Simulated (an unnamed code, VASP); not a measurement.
# Cross-check of Pt between VASP and the unnamed code, part 2 of 2

Aim: how closely do two programs agree when they are given the same cell, functional and k mesh? The structure shown is the end of the unnamed-code relaxation below.

VASP 6.6.1 and the unnamed code.

So far. Step 3 (VASP: single point, PBEsol, pair 1): The run ends at a pressure of 0.11 GPa.

## (6) VASP: single point, PBEsol, pair 2 (continued)

Level of this step: PBEsol; plane waves and PAW (Pt) (VASP).

Numbers of over 12 decimals in the logs are rounded to 6 here.

Parts of OUTCAR (step 6):

```text
  Total       -0.0686973     -0.0686973     -0.3658988      0.0000000      0.0000000     -0.0000000
  in kB       -3.6531482     -3.6531482    -19.4575584      0.0000000      0.0000000     -0.0000000
  external PRESSURE =      -8.9212849 kB  Pullay stress =       0.0000000 kB

 POSITION                                       TOTAL-FORCE (eV/Angst)
 -----------------------------------------------------------------------------------
      0.00000      0.00000      0.00000        -0.000000     -0.000000      0.000000
      1.37966      1.37966      1.97855         0.000000      0.000000      0.000000
 -----------------------------------------------------------------------------------
    total drift:                               -0.000000      0.000000      0.000000

  FREE ENERGIE OF THE ION-ELECTRON SYSTEM (eV)
  ---------------------------------------------------
  free  energy   TOTEN  =       -13.9404722766 eV

  energy  without entropy=      -13.9082200217  energy(sigma->0) =      -13.92434615

[... 1 part as in an earlier step ...]

[... 2 further parts left out ...]
[key lines of the parts left out:]
E-fermi :  11.1031
```

The run ends at a pressure of -0.89 GPa.

## (7) Comparison

What differs besides the data sets and the points named for the pairs above, as far as they apply: the data sets hold 36 valence electrons in the unnamed code (on its PAW soft_1 files) and 20 in VASP. Total energies have different zeros and are not compared.

Compared:

| quantity | unnamed code | VASP | difference |
| --- | --- | --- | --- |
| pressure (GPa) | -0.54 | -0.89 | +0.35 |

## (8) the unnamed code: relaxation, PBEsol

This run makes the geometry at which the two programs are then compared. The cell compared in this pair holds 29.96 Å³, against 30.13 Å³ for the pair before.

The structure compared here is the end of the unnamed-code relaxation.

input.yaml

```yaml
crystal:
  lattice:
    - [2.791167925, 0.0, 0.0]
    - [0.0, 2.791167925, 0.0]
    - [0.0, 0.0, 3.80038531]
  atoms:
    - { symbol: Pt, position: [0.0, 0.0, 0.0] }
    - { symbol: Pt, position: [0.5, 0.5, 0.5] }
kpoints:
  mp_grid: { grid: [16, 16, 11] }
scf:
  occupations: { method: fermi_dirac, width: 0.05 }
hamiltonian:
  xc: pbesol
  pseudopotentials: { kind: paw, paw: { folder: soft_1 }, xc_functional: pbe }
basis:
  ecutwfc: 600
output:
  forces: true
  stress: true
relax:
  f_tol: 0.005
  max_steps: 70
  cell: { stress_tol: 0.02, p_target: 0, fix: [c, alpha, beta, gamma] }
```

On the command line:

```console
> dft run input.yaml --threads 4 --pin off --max-ram 10240MiB --backend cpu --events-out ev --progress --plain --runs-dir out
```

Log:

```text
[...]
Crystal: 2 atoms, lattice volume = 29.607 Å³
Basis set: ecut = 600 eV, 999 PW (Γ), exchange–correlation on 48×48×64 points (8 copies of the dense FFT grid, shifted against one another)
Bands: 22, of which v1, the nominal top of the filled ones, is band 18 counted from 1 (17 counted from 0)
Symmetry: 32 space group operations
[...]
k-points: 270 of 2816
[...]
0.000648       0.000000       0.000000
        0.000000       0.000648       0.000000
        0.000000       0.000000       3.820012
  P = ⅓ Tr σ = 1.2738 GPa (12.738 kbar)
--- Relaxed structure (4 steps of the walk, 3 accepted, 1 SCFs on fresh bases) ---
[...]
cell:  # Å, volume = 29.9611 Å³
    - [2.807795, 0, 0.0]
    - [0, 2.807795, 0.0]
    - [0.0, 0.0, 3.80038531]
  atoms:
    - { symbol: Pt, position: [0.0, 0.0, 0.0] }
    - { symbol: Pt, position: [0.5, 0.5, 0.500000] }
[key lines of the parts left out:]
SCF converged after 7 iterations
Free energy (F): -24770.777150 eV
Fermi energy:    23.416361 eV
```

The job ended after 9.1 s (4 threads of Intel Xeon Platinum 8488C (Sapphire Rapids), shared host; peak memory 0.59 GiB).

## (9) VASP: single point, PBEsol, pair 3

The same cell, functional, mesh and smearing now go to VASP, with its own data sets.

INCAR

```
SYSTEM = Pt
PREC = Accurate
ENCUT = 500
EDIFF = 1E-06
NELM = 120
ISMEAR = -1
SIGMA = 0.05
LREAL = .FALSE.
ALGO = Normal
GGA = PS
NBANDS = 16
LASPH = .TRUE.
LORBIT = 11
LWAVE = .FALSE.
LCHARG = .FALSE.
ISIF = 2
GGA_COMPAT = .FALSE.
KPAR = 2
```

POSCAR

```
Pt
1.0
    2.8077946801      0.0000000000      0.0000000000
    0.0000000000      2.8077946801      0.0000000000
    0.0000000000      0.0000000000      3.8003853100
Pt
2
Direct
    0.0000000000      0.0000000000      0.0000000000
    0.5000000000      0.5000000000      0.5000000000
```

KPOINTS

```
Automatic mesh
0
Gamma
16 16 11
0 0 0
```

PAW data sets: Pt (PBE family, release 64).

On the command line:

```console
> mpirun -np 2 vasp_std
```

Log:

```text
[... set-up lines as in an earlier step ...]
 entering main loop
       N       E                     dE             d eps       ncg     rms          rms(c)
DAV:   1     0.977013564872E+02    0.97701E+02   -0.10095E+04  8896   0.115E+03
DAV:   2    -0.133600308205E+02   -0.11106E+03   -0.10592E+03  9792   0.250E+02
DAV:   3    -0.148280509253E+02   -0.14680E+01   -0.14551E+01 10992   0.298E+01
DAV:   4    -0.148351007812E+02   -0.70499E-02   -0.70494E-02 10800   0.215E+00
[...]
DAV:  10    -0.139305519074E+02   -0.94846E-05   -0.58366E-06 10992   0.167E-02    0.581E-03
DAV:  11    -0.139305531965E+02   -0.12891E-05   -0.30450E-07  6920   0.454E-03    0.308E-03
DAV:  12    -0.139305532834E+02   -0.86884E-07   -0.23805E-08  5672   0.132E-03
   1 F= -.13930553E+02 E0= -.13914392E+02  d E =-.323232E-01
```

Parts of OUTCAR (step 9):

```text
  Total       -0.0647333     -0.0647333      0.6491826      0.0000000      0.0000000     -0.0000000
  in kB       -3.4616249     -3.4616249     34.7151543      0.0000000      0.0000000     -0.0000000
  external PRESSURE =       9.2639682 kB  Pullay stress =       0.0000000 kB

 POSITION                                       TOTAL-FORCE (eV/Angst)
 -----------------------------------------------------------------------------------
      0.00000      0.00000      0.00000         0.000000      0.000000      0.000000
      1.40390      1.40390      1.90019        -0.000000     -0.000000      0.000000
 -----------------------------------------------------------------------------------
    total drift:                               -0.000000      0.000000      0.000000

  FREE ENERGIE OF THE ION-ELECTRON SYSTEM (eV)
  ---------------------------------------------------
  free  energy   TOTEN  =       -13.9305532834 eV

  energy  without entropy=      -13.8982300674  energy(sigma->0) =      -13.91439168

[... 1 part as in an earlier step ...]

[... 2 further parts left out ...]
[key lines of the parts left out:]
E-fermi :  11.2081
```

The run ends at a pressure of 0.93 GPa.

## (10) Side by side

What differs besides the data sets and the points named for the pairs above, as far as they apply: the data sets hold 36 valence electrons in the unnamed code (on its PAW soft_1 files) and 20 in VASP. Total energies have different zeros and are not compared.

Compared:

| quantity | unnamed code | VASP | difference |
| --- | --- | --- | --- |
| pressure (GPa) | 1.27 | 0.93 | +0.35 |

## (11) Summary of results

```json
{
 "difference in pressure (single point, PBEsol, pair 1)": "0.35 GPa",
 "difference in pressure (single point, PBEsol, pair 2)": "0.35 GPa",
 "difference in pressure (single point, PBEsol, pair 3)": "0.35 GPa"
}
```

**Reading.** The difference in pressure is 0.35 GPa (single point, PBEsol, pair 2), within the 1 GPa picked in this series as the mark of a large difference. The data sets hold unlike numbers of valence electrons (36 in the unnamed code and 20 in VASP), so part of the differences may come from the potentials. 3 further pairs of this series are not shown here. How closely two codes agree says nothing of how well the functional describes the real material.

[Lines on the potential files, build, host, timing and source positions are cut from VASP's logs without a mark.]

[Logs are printed without paths, hosts, clocks, repeated set-up lines and the standing remarks that a program may print on its own settings, such as how far it seeks lower states.]

[Hosts, paths, dates, database ids (printed as entryN), source tags and the programs' standing remarks are cut or masked in the printed files.]

[VASP runs that did not converge can be left out without a line of their own.]
